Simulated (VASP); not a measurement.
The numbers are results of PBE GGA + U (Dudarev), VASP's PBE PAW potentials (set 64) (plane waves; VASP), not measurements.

Input for VASP

**INCAR**
```
SYSTEM = CrO2
PREC = Accurate; ENCUT = 520; LREAL = .False.
LASPH = .True.; ICHARG = 11
EDIFF = 1E-7; NELM = 100; ALGO = Normal
LMAXMIX = 4
ISMEAR = 0; SIGMA = 0.05
GGA = PE
MAGMOM = 2*2.5 4*-0.2
ISPIN = 2
LDAUL = 2 -1
LDAUU = 3.7 0
LDAUJ = 0 0
LDAU = .True.; LDAUTYPE = 2; LDAUPRINT = 1
LWAVE = .False.; LCHARG = .False.; LORBIT = 11
```

### KPOINTS
```
k-points along high-symmetry lines
10
Line-mode
Reciprocal
  0.000000   0.000000   0.000000 ! GAMMA
  0.000000   0.500000   0.000000 ! X

  0.000000   0.500000   0.000000 ! X
  0.500000   0.500000   0.000000 ! M

  0.500000   0.500000   0.000000 ! M
  0.000000   0.000000   0.000000 ! GAMMA

  0.000000   0.000000   0.000000 ! GAMMA
  0.000000   0.000000   0.500000 ! Z

  0.000000   0.000000   0.500000 ! Z
  0.000000   0.500000   0.500000 ! R

  0.000000   0.500000   0.500000 ! R
  0.500000   0.500000   0.500000 ! A

  0.500000   0.500000   0.500000 ! A
  0.000000   0.000000   0.500000 ! Z

  0.000000   0.500000   0.000000 ! X
  0.000000   0.500000   0.500000 ! R

  0.500000   0.500000   0.000000 ! M
  0.500000   0.500000   0.500000 ! A
```

### POSCAR
```
CrO2
1.0
  4.4835824072   0.0000000000   0.0000000000
  0.0000000000   4.4835824072   0.0000000000
  0.0000000000   0.0000000000   2.9807974247
Cr O
2 4
Cartesian
  0.0000000000   0.0000000000   0.0000000000
  2.2417912036   2.2417912036   1.4903987123
  1.3529179277   1.3529179277   0.0000000000
  3.5947091313   0.8888732759   1.4903987123
  0.8888732759   3.5947091313   1.4903987123
  3.1306644795   3.1306644795   0.0000000000
```

POTCAR, in this order: Cr_pv O (PBE.64 set). Program: vasp_std. Read from the step before: CHGCAR.

The resulting files:

OSZICAR:
```
       N       E                     dE             d eps       ncg     rms          rms(c)
DAV:   1     0.553080238901E+03    0.55308E+03   -0.27632E+04 10816   0.180E+03
DAV:   2     0.752763672279E+01   -0.54555E+03   -0.51451E+03 11856   0.511E+02
DAV:   3    -0.427731270753E+02   -0.50301E+02   -0.47838E+02 13798   0.151E+02
DAV:   4    -0.441233082333E+02   -0.13502E+01   -0.13326E+01 12392   0.253E+01
DAV:   5    -0.441864848422E+02   -0.63177E-01   -0.63075E-01 16518   0.418E+00
DAV:   6    -0.441871635790E+02   -0.67874E-03   -0.67869E-03 12930   0.425E-01
DAV:   7    -0.441871927596E+02   -0.29181E-04   -0.29180E-04 16366   0.567E-02
DAV:   8    -0.441871930556E+02   -0.29596E-06   -0.29609E-06 11832   0.625E-03
DAV:   9    -0.441871930770E+02   -0.21382E-07   -0.21112E-07  8912   0.105E-03
   1 F= -.44187193E+02 E0= -.44185821E+02  d E =-.274497E-02  mag=     4.0000
```

OUTCAR:
```



 magnetization (x)

# of ion       s       p       d       tot
------------------------------------------
    1        0.029   0.033   2.395   2.457
    2        0.029   0.033   2.395   2.457
    3       -0.007  -0.217   0.000  -0.224
    4       -0.007  -0.217   0.000  -0.224
    5       -0.007  -0.217   0.000  -0.224
    6       -0.007  -0.217   0.000  -0.224
--------------------------------------------------
tot          0.031  -0.802   4.790   4.018
```
(Selected blocks of OUTCAR.)

File OUTCAR:
```
 val. band max:        4.7994344083   @ k =   0.2222   0.2222   0.5000

 cond. band min:       4.8015336053   @ k =   0.0000   0.0000   0.0000



 spin component 1

 k-point     1 :       0.0000    0.0000    0.0000
  band No.  band energies     occupation
      1     -40.0975      1.00000
      2     -40.0975      1.00000
      3     -40.0420      1.00000
      4     -40.0420      1.00000
      5     -39.8421      1.00000
      6     -39.8308      1.00000
      7     -14.1456      1.00000
      8     -12.4877      1.00000
      9     -12.1432      1.00000
     10     -12.1432      1.00000
     11      -2.4858      1.00000
     12      -1.5603      1.00000
     13      -0.9389      1.00000
     14       0.1105      1.00000
     15       0.1105      1.00000
     16       1.6336      1.00000
     17       1.6336      1.00000
     18       1.9228      1.00000
     19       1.9843      1.00000
     20       2.5363      1.00000
     21       2.5363      1.00000
     22       2.6319      1.00000
     23       3.4500      1.00000
     24       3.6907      1.00000
     25       4.2170      1.00000
     26       4.2170      1.00000
     27       4.8015      0.48036
     28       5.9103      0.00000
     29       6.0901      0.00000
     30       8.6786      0.00000

 k-point     2 :       0.0000    0.0556    0.0000
  band No.  band energies     occupation
      1     -40.0973      1.00000
      2     -40.0973      1.00000
      3     -40.0422      1.00000
      4     -40.0422      1.00000
      5     -39.8421      1.00000
      6     -39.8309      1.00000
      7     -14.1342      1.00000
      8     -12.4955      1.00000
      9     -12.1518      1.00000
     10     -12.1446      1.00000
     11      -2.4635      1.00000
     12      -1.5519      1.00000
     13      -0.9187      1.00000
     14       0.1145      1.00000
     15       0.1183      1.00000
     16       1.5618      1.00000
     17       1.6120      1.00000
...
```

The density is held fixed in this step, so its total energy and stress have no physical meaning.

The compound is CrO2 in the rutile structure. It was relaxed first, which changed the volume by +5 %. The run is ferromagnetic and metallic, as expected for CrO2, a half-metal. The "val. band max" and "cond. band min" above are only the levels nearest to the Fermi level on this path, not the edges of a gap.
